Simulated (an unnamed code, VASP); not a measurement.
# Ga2SbAs (ordered alloy, x = 0.5, built in the cubic cell of 8 atoms (invented)): VASP beside the unnamed code, part 2 of 2

Aim: how closely do two programs agree when they are given the same cell, functional and k mesh? The cell is generated by rule, not measured, and may not be a known phase. The cell is taken from a series of runs on this material, whose earlier steps may have relaxed, scaled, displaced or heated it; both programs get it as it stands.

VASP 6.6.1 and the unnamed code.

So far: The starting structure; the unnamed code: relaxation of cell and atoms, r2SCAN.

## 3. VASP: relaxation of cell and atoms, r2SCAN

Level of this step: r2SCAN; plane waves and PAW (Sb, As, Ga_d); invented cell (VASP).

The same cell, functional and mesh now go to VASP, with its own data sets.

Lines of VASP's logs that name or quote its potential files are left out.

Contents of INCAR:

```
SYSTEM = Ga2SbAs
PREC = Accurate
ENCUT = 550
EDIFF = 1E-07
NELM = 120
ISMEAR = 0
SIGMA = 0.01
LREAL = .FALSE.
ALGO = Normal
METAGGA = R2SCAN
LASPH = .TRUE.
NBANDS = 24
LORBIT = 11
LWAVE = .FALSE.
LCHARG = .FALSE.
ISIF = 3
IBRION = 2
NSW = 80
EDIFFG = -0.005
GGA_COMPAT = .FALSE.
NELMIN = 4
EFERMI = MIDGAP
LMIXTAU = .TRUE.
KPAR = 2
```

Contents of POSCAR:

```
Ga2SbAs
1.0
    4.1739290000      0.0000000000      0.0000000000
    0.0000000000      4.1739290000      0.0000000000
    0.0000000000      0.0000000000      5.9060560000
Sb As Ga
1 1 2
Direct
    0.0000000000      0.0000000000      0.0000000000
    0.5000001198      0.5000001198      0.5000000000
    0.0000000000      0.5000001198      0.7327922390
    0.5000001198      0.0000000000      0.2672077610
```

Contents of KPOINTS:

```
Automatic mesh
0
Gamma
8 8 6
0 0 0
```

The projector-augmented-wave data sets are Sb, As and Ga_d (PBE family, release 64).

On the command line:

```bash
$ mpirun -np 2 vasp_std
```

Numbers of over 12 decimals in the logs are rounded to 6 here.

Output:

```text
[banner, memory and clock lines left out]
running    2 mpi-ranks, on    1 nodes
 distrk:  each k-point on    1 cores,    2 groups
 distr:  one band on    1 cores,    1 groups

 POSCAR found type information on POSCAR SbAsGa
 POSCAR found :  3 types and       4 ions
|                                                                             |
|               ----> ADVICE to this user running VASP <----                  |
|                                                                             |
|     You enforced a specific xc type in the INCAR file but a different       |
|     [... a line on the potential file left out ...]
|     I HOPE YOU KNOW WHAT YOU ARE DOING!                                     |
|                                                                             |

 LDA part: xc-table for (None), standard interpolation
 POSCAR, INCAR and KPOINTS ok, starting setup
 FFT: planning ... GRIDC
 FFT: planning ... GRID_SOFT
 FFT: planning ... GRID
 WAVECAR not read
 entering main loop
       N       E                     dE             d eps       ncg     rms          rms(c)
DAV:   1     0.195843347605E+03    0.19584E+03   -0.17914E+04  2888   0.212E+03
DAV:   2    -0.422390191649E+02   -0.23808E+03   -0.23194E+03  3280   0.485E+02
DAV:   3    -0.677171294575E+02   -0.25478E+02   -0.25267E+02  3552   0.124E+02
DAV:   4    -0.684105061707E+02   -0.69338E+00   -0.69293E+00  3240   0.227E+01
DAV:   5    -0.684283724728E+02   -0.17866E-01   -0.17862E-01  3792   0.337E+00    0.427E+00
DAV:   6    -0.659609340898E+02    0.24674E+01   -0.95474E-01  3752   0.146E+01    0.279E+00
DAV:   7    -0.634820839939E+02    0.24789E+01   -0.61912E-01  3072   0.657E+00    0.126E+00
DAV:   8    -0.644772787147E+02   -0.99519E+00   -0.84915E-01  2984   0.546E+00    0.508E-01
DAV:   9    -0.644864727206E+02   -0.91940E-02   -0.66862E-02  3208   0.195E+00    0.374E-01
DAV:  10    -0.644844225299E+02    0.20502E-02   -0.15821E-02  3272   0.112E+00    0.233E-01
DAV:  11    -0.644963407366E+02   -0.11918E-01   -0.96191E-02  2888   0.226E+00    0.641E-02
DAV:  12    -0.645112363617E+02   -0.14896E-01   -0.90105E-03  3208   0.808E-01    0.875E-02
DAV:  13    -0.645133792685E+02   -0.21429E-02   -0.83985E-04  3312   0.200E-01    0.876E-02
DAV:  14    -0.645081281248E+02    0.52511E-02   -0.65907E-03  2952   0.638E-01    0.169E-02
[...]
DAV:  20    -0.645140066067E+02    0.75785E-05   -0.92976E-06  3192   0.224E-02    0.114E-02
DAV:  21    -0.645140188389E+02   -0.12232E-04   -0.77186E-06  3008   0.213E-02    0.553E-03
DAV:  22    -0.645140220037E+02   -0.31649E-05   -0.59796E-06  3312   0.181E-02    0.469E-03
DAV:  23    -0.645140250665E+02   -0.30628E-05   -0.21618E-06  3024   0.107E-02    0.335E-03
DAV:  24    -0.645140255525E+02   -0.48601E-06   -0.23179E-07  2800   0.477E-03    0.153E-03
DAV:  25    -0.645140260694E+02   -0.51690E-06   -0.72420E-08  2016   0.287E-03    0.103E-03
DAV:  26    -0.645140262168E+02   -0.14739E-06   -0.24569E-08  1672   0.155E-03    0.406E-04
DAV:  27    -0.645140262907E+02   -0.73902E-07   -0.12194E-08  1624   0.121E-03
   1 F= -.64514026E+02 E0= -.64514026E+02  d E =-.645140E+02
[...]
2 F= -.64514059E+02 E0= -.64514059E+02  d E =-.328972E-04
[...]
3 F= -.64514074E+02 E0= -.64514074E+02  d E =-.477897E-04
[...]
4 F= -.64514072E+02 E0= -.64514072E+02  d E =-.456985E-04
 curvature:  -0.40 expect dE=-0.466E-05 dE for cont linesearch -0.992E-11
 trial: gam= 0.06355 g(F)=  0.806E-05 g(S)=  0.352E-05 ort = 0.669E-07 (trialstep = 0.955E+00)
 search vector abs. value=  0.123E-04
 bond charge predicted
       N       E                     dE             d eps       ncg     rms          rms(c)
DAV:   1    -0.645140802194E+02   -0.82686E-05   -0.18665E-03  3424   0.309E-01    0.190E-02
DAV:   2    -0.645140832939E+02   -0.30745E-05   -0.73824E-05  3792   0.920E-02    0.945E-03
DAV:   3    -0.645140820295E+02    0.12644E-05   -0.74430E-06  3824   0.314E-02    0.223E-03
DAV:   4    -0.645140826145E+02   -0.58502E-06   -0.29613E-06  2960   0.167E-02    0.776E-04
DAV:   5    -0.645140829114E+02   -0.29690E-06   -0.44362E-07  2512   0.515E-03    0.348E-04
DAV:   6    -0.645140827068E+02    0.20462E-06   -0.69020E-08  2136   0.224E-03    0.181E-04
DAV:   7    -0.645140825524E+02    0.15441E-06   -0.58841E-08  1968   0.195E-03    0.637E-05
DAV:   8    -0.645140825541E+02   -0.17462E-08   -0.10267E-08  1552   0.902E-04
   5 F= -.64514083E+02 E0= -.64514083E+02  d E =-.105649E-04
 trial-energy change:   -0.000011  1 .order   -0.000008   -0.000011   -0.000004
 step:   1.1127(harm=  1.5806)  dis= 0.00056  next Energy=   -64.514083 (dE=-0.109E-04)
 reached required accuracy - stopping structural energy minimisation
```

Parts of OUTCAR (step 3):

```text
ion  position               nearest neighbor table
   1  0.000  0.000  0.000-   3 2.62   4 2.62   4 2.62   3 2.62
   2  0.500  0.500  0.500-   3 2.50   4 2.50   4 2.50   3 2.50
   3  0.000  0.500  0.733-   2 2.50   2 2.50   1 2.62   1 2.62
   4  0.500  0.000  0.267-   2 2.50   2 2.50   1 2.62   1 2.62

  LATTYP: Found a simple tetragonal cell.
 ALAT       =     4.1739290000
 C/A-ratio  =     1.4149871740

 Subroutine GETGRP returns: Found  8 space group operations
 (whereof  8 operations were pure point group operations)

The static configuration has the point symmetry D_2d.

 Found     60 irreducible k-points:

   k-points           NKPTS =     60   k-points in BZ     NKDIM =     60   number of bands    NBANDS=     24

   dimension x,y,z NGX =    32 NGY =   32 NGZ =   48
   dimension x,y,z NGXF=    64 NGYF=   64 NGZF=   96

   ENCUT  =  550.0 eV  40.42 Ry    6.36 a.u.   7.98  7.98 11.29*2*pi/ulx,y,z

   NELECT =      36.0000    total number of electrons

 k-points in reciprocal lattice and weights: Automatic mesh
   0.00000000  0.00000000  0.00000000       0.003
   0.12500000  0.00000000  0.00000000       0.010
   0.25000000  0.00000000  0.00000000       0.010
   0.37500000  0.00000000  0.00000000       0.010
   0.50000000  0.00000000  0.00000000       0.005
   0.12500000  0.12500000  0.00000000       0.010
   0.25000000  0.12500000  0.00000000       0.021
   0.37500000  0.12500000  0.00000000       0.021
   0.50000000  0.12500000  0.00000000       0.010
[...]
0.50000000  0.37500000  0.50000000       0.010
   0.50000000  0.50000000  0.50000000       0.003

 average (electrostatic) potential at core
       1 -92.9694       2 -54.7651       3 -70.9281       4 -70.9281

 E-fermi :   4.3718

 k-point     1 :       0.0000    0.0000    0.0000
  band No.  band energies     occupation
    ...
     14       1.3813      2.00000
     15       1.3813      2.00000
     16       4.1533      2.00000
     17       4.2593      2.00000
     18       4.2593      2.00000
     19       4.4843      0.00000
     20       5.6204      0.00000
     21       6.1245      0.00000
     22       7.6578      0.00000
     23       7.6578      0.00000
    ...

 k-point     2 :       0.1250    0.0000    0.0000
  band No.  band energies     occupation
    ...
     14       0.8920      2.00000
     15       1.4812      2.00000
     16       2.7853      2.00000
     17       3.7425      2.00000
     18       4.1967      2.00000
     19       5.3309      0.00000
     20       6.0856      0.00000
     21       6.8123      0.00000
     22       7.7745      0.00000
     23       7.7760      0.00000
    ...

 k-point     3 :       0.2500    0.0000    0.0000
  band No.  band energies     occupation
    ...
     14       0.2683      2.00000
     15       1.1429      2.00000
     16       1.7636      2.00000
     17       2.7829      2.00000
     18       3.9893      2.00000
     19       5.7506      0.00000
     20       6.6978      0.00000
     21       8.0871      0.00000
     22       8.1303      0.00000
     23       8.5203      0.00000
    ...

  Total       -0.0008035     -0.0008035     -0.0069988      0.0000000      0.0000000      0.0000000
  in kB       -0.0124923     -0.0124923     -0.1088079      0.0000000      0.0000000      0.0000000
  external PRESSURE =      -0.0445975 kB  Pullay stress =       0.0000000 kB

  energy-cutoff  :      550.00
  volume of cell :      103.06
      direct lattice vectors                 reciprocal lattice vectors
     4.176544372  0.000000000 -0.000000000     0.239432390  0.000000000  0.000000000
     0.000000000  4.176544372  0.000000000     0.000000000  0.239432390  0.000000000
    -0.000000000  0.000000000  5.908026568     0.000000000  0.000000000  0.169261256

 POSITION                                       TOTAL-FORCE (eV/Angst)
 -----------------------------------------------------------------------------------
     -0.00000      0.00000      0.00000        -0.000000      0.000000      0.000000
      2.08827      2.08827      2.95401         0.000000      0.000000      0.000000
      4.17654      2.08827      4.32812         0.000000      0.000000     -0.003513
      2.08827      0.00000      1.57990        -0.000000      0.000000      0.003513
 -----------------------------------------------------------------------------------
    total drift:                               -0.000250     -0.000250      0.000000

  FREE ENERGIE OF THE ION-ELECTRON SYSTEM (eV)
  ---------------------------------------------------
  free  energy   TOTEN  =       -64.5140825541 eV

  energy  without entropy=      -64.5140825541  energy(sigma->0) =      -64.51408255

 reached required accuracy - stopping structural energy minimisation

 total charge
# of ion       s       p       d       tot
------------------------------------------
    1        1.102   1.396   0.030   2.527
    2        1.211   1.580   0.030   2.821
    3        0.862   0.768   9.979  11.608
    4        0.862   0.768   9.979  11.608
--------------------------------------------------
tot          4.036   4.512  20.017  28.565

[... 3 further parts left out ...]
```

CONTCAR:

```
Ga2SbAs
   1.00000000000000
     4.1765443721411719    0.0000000000000000   -0.0000000000000000
     0.0000000000000000    4.1765443721411719    0.0000000000000000
    -0.0000000000000000    0.0000000000000000    5.9080265682505555
  Sb              As              Ga
     1     1     2
Direct
     0.0000000000000000    0.0000000000000000    0.0000000000000000
     0.5000001197999993    0.5000001197999993    0.5000000000000000
     1.0000000000000000    0.5000001197999993    0.7325835567966625
     0.5000001197999993    0.0000000000000000    0.2674164432033374
```

## 4. Side by side

Known differences besides the potentials themselves: VASP keeps PBE cores, the unnamed code makes them for the functional; fixed occupations in the unnamed code, narrow Gaussian smearing in VASP; the data sets hold 56 valence electrons in the unnamed code (on its PAW soft_1 files) and 36 in VASP; the cutoff is 500 eV in the unnamed code and 550 eV in VASP; the unnamed code adds a Pulay correction to the stress that steers its cell, VASP none. Total energies have different zeros and are not compared.

The two programs side by side:

```
                                         quantity  unnamed   VASP  difference
                                      volume (Å³)  102.89  103.06     -0.16 %
edge a after relaxation, in the typed setting (Å)   4.174   4.176     -0.06 %
edge c after relaxation, in the typed setting (Å)   5.906   5.908     -0.03 %
```

## 5. Outcome

```yaml
difference_in_volume_relaxation_of_cell_and_atoms_r2scan: -0.16 %
```

**Reading.** The difference in volume is -0.16 % (relaxation of cell and atoms, r2SCAN), within the 1.2 % picked in this series as the mark of a large difference, as far as the stopping tolerances let one tell. The data sets hold unlike numbers of valence electrons (56 in the unnamed code and 36 in VASP), so part of the differences may come from the potentials. How closely two codes agree says nothing of how well the functional describes the real material.

[Lines on the potential files, build, host, timing and source positions are cut from VASP's logs without a mark.]

[Logs are printed without paths, hosts, clocks, repeated set-up lines and the standing remarks that a program may print on its own settings, such as how far it seeks lower states.]

[Hosts, paths, dates, database ids (printed as entryN), source tags and the programs' standing remarks are cut or masked in the printed files.]

[VASP runs that did not converge can be left out without a line of their own.]
